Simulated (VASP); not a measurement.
A convergence study with VASP on La2O3 (space group no. 164 when undisturbed): a few settings are varied, all else stays as given below, so the limit is that of these other settings. One atom is moved off its site, so that forces are finite.

```yaml
crystal:
  lattice:
    - [1.97985, -3.42920, 0.00000]
    - [1.97985, 3.42920, 0.00000]
    - [0.00000, 0.00000, 6.16065]
  atoms:
    - { symbol: La, position: [0.33333, 0.66667, 0.25512] }
    - { symbol: La, position: [0.66667, 0.33333, 0.75300] }
    - { symbol: O, position: [0.00000, 0.00000, 0.00000] }
    - { symbol: O, position: [0.33333, 0.66667, 0.64700] }
    - { symbol: O, position: [0.66667, 0.33333, 0.35300] }
```

Level of theory: PBE GGA, VASP's PBE PAW potentials (set 64) (plane waves; VASP). The last row used: 400 eV cut-off, 7×7×4 Γ-centred mesh, Fermi-Dirac smearing of 0.050 eV, potentials La O.

```json
[
 {"setting": "EDIFF = 1E-01", "E (eV/atom)": "-8.3689", "pressure (GPa)": "-4.30", "largest force (eV/Å)": "0.412", "irreducible k-points": "28"},
 {"setting": "EDIFF = 1E-02", "E (eV/atom)": "-8.3715", "pressure (GPa)": "-2.46", "largest force (eV/Å)": "0.440", "irreducible k-points": "28"},
 {"setting": "EDIFF = 1E-03", "E (eV/atom)": "-8.3722", "pressure (GPa)": "-3.50", "largest force (eV/Å)": "0.562", "irreducible k-points": "28"},
 {"setting": "EDIFF = 1E-04", "E (eV/atom)": "-8.3722", "pressure (GPa)": "-4.02", "largest force (eV/Å)": "0.547", "irreducible k-points": "28"},
 {"setting": "EDIFF = 1E-05", "E (eV/atom)": "-8.3722", "pressure (GPa)": "-3.97", "largest force (eV/Å)": "0.556", "irreducible k-points": "28"},
 {"setting": "EDIFF = 1E-06", "E (eV/atom)": "-8.3722", "pressure (GPa)": "-3.95", "largest force (eV/Å)": "0.556", "irreducible k-points": "28"},
 {"setting": "EDIFF = 1E-07", "E (eV/atom)": "-8.3722", "pressure (GPa)": "-3.96", "largest force (eV/Å)": "0.556", "irreducible k-points": "28"},
 {"setting": "EDIFF = 1E-08", "E (eV/atom)": "-8.3722", "pressure (GPa)": "-3.96", "largest force (eV/Å)": "0.555", "irreducible k-points": "28"},
 {"setting": "EDIFF = 1E-10", "E (eV/atom)": "-8.3722", "pressure (GPa)": "-3.96", "largest force (eV/Å)": "0.555", "irreducible k-points": "28"},
 {"setting": "EDIFF = 1E-12", "E (eV/atom)": "-8.3722", "pressure (GPa)": "-3.96", "largest force (eV/Å)": "0.555", "irreducible k-points": "28"}
]
```

Left out are rungs that failed or repeat a setting and relaxations that didn't move; long series are thinned to 24 rows.

The structure is a typed La2O3 crystal (space group no. 164). The cell was not relaxed at this level, it is distorted from the ideal structure.
